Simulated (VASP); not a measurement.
All values below come from PBE GGA, VASP's PBE PAW potentials (set 64) (plane waves; VASP 6.6.1).

VASP input:

**INCAR**
```
SYSTEM  =  K2S
PREC  =  Accurate; ENCUT  =  400; LREAL  =  .False.
LASPH  =  .True.; NELECT  =  23.5
EDIFF  =  1E-6; NELM  =  100; ALGO  =  Normal
ISMEAR  =  0; SIGMA  =  0.05
GGA  =  PE
ISIF  =  2
LWAVE  =  .False.; LCHARG  =  .False.
```

File POSCAR:
```
K2S
1.0
  0.0000000000   3.7050000000   3.7050000000
  3.7050000000   0.0000000000   3.7050000000
  3.7050000000   3.7050000000   0.0000000000
K S
2 1
Direct
  0.2500000000   0.2500000000   0.2500000000
  0.7500000000   0.7500000000   0.7500000000
  0.0000000000   0.0000000000   0.0000000000
```

File KPOINTS:
```
Automatic mesh
0
Gamma
5 5 5
0 0 0
```

POTCAR, in this order: K_sv S (PBE.64 set). Program: vasp_std.

What VASP printed:

**OSZICAR**
```
       N       E                     dE             d eps       ncg     rms          rms(c)
DAV:   1     0.135224895613E+03    0.13522E+03   -0.93606E+03   320   0.996E+02
DAV:   2     0.776487602561E+00   -0.13445E+03   -0.13208E+03   352   0.304E+02
DAV:   3    -0.941732728443E+01   -0.10194E+02   -0.10169E+02   600   0.656E+01
DAV:   4    -0.966042356339E+01   -0.24310E+00   -0.22083E+00   432   0.910E+00
DAV:   5    -0.966914925234E+01   -0.87257E-02   -0.87255E-02   520   0.127E+00    0.418E+00
DAV:   6    -0.921085087608E+01    0.45830E+00   -0.13537E+00   384   0.609E+00    0.353E+00
DAV:   7    -0.913679528627E+01    0.74056E-01   -0.85025E-01   392   0.343E+00    0.234E+00
DAV:   8    -0.916398788217E+01   -0.27193E-01   -0.23399E-01   360   0.215E+00    0.569E-01
DAV:   9    -0.915453341367E+01    0.94545E-02   -0.79329E-02   416   0.969E-01    0.286E-01
DAV:  10    -0.915846985847E+01   -0.39364E-02   -0.54728E-03   344   0.365E-01    0.562E-02
DAV:  11    -0.915939336615E+01   -0.92351E-03   -0.18240E-03   360   0.185E-01    0.237E-02
DAV:  12    -0.915951514073E+01   -0.12177E-03   -0.27687E-04   432   0.622E-02    0.214E-02
DAV:  13    -0.915954077858E+01   -0.25638E-04   -0.62162E-05   384   0.318E-02    0.118E-02
DAV:  14    -0.915954090516E+01   -0.12658E-06   -0.17712E-06   352   0.875E-03
   1 F= -.91595409E+01 E0= -.91503468E+01  d E =-.183882E-01
```

OUTCAR:
```
------------------------ aborting loop because EDIFF is reached ----------------------------------------
  FORCE on cell =-STRESS in cart. coord.  units (eV):
  Direction    XX          YY          ZZ          XY          YZ          ZX
  --------------------------------------------------------------------------------------
  Total       -1.3101873     -1.3101873     -1.3101873      0.0000000     -0.0000000      0.0000000
  in kB      -20.6371319    -20.6371319    -20.6371319      0.0000000     -0.0000000      0.0000000
  external PRESSURE =     -20.6371319 kB  Pullay stress =       0.0000000 kB
  volume of cell :      101.72
      direct lattice vectors                 reciprocal lattice vectors
     0.000000000  3.705000000  3.705000000    -0.134952767  0.134952767  0.134952767
     3.705000000  0.000000000  3.705000000     0.134952767 -0.134952767  0.134952767
     3.705000000  3.705000000  0.000000000     0.134952767  0.134952767 -0.134952767
  FREE ENERGIE OF THE ION-ELECTRON SYSTEM (eV)
  ---------------------------------------------------
  free  energy   TOTEN  =        -9.1595409052 eV

  energy  without entropy=       -9.1411526944  energy(sigma->0) =       -9.15034680
```
(Selected blocks of OUTCAR.)

The cell is charged, with a uniform compensating background.

The compound is K2S in the antifluorite structure. The cell was not relaxed at this level. The run is one of a series of settings (NELECT = 23.5 against the base run), some of them coarse on purpose.
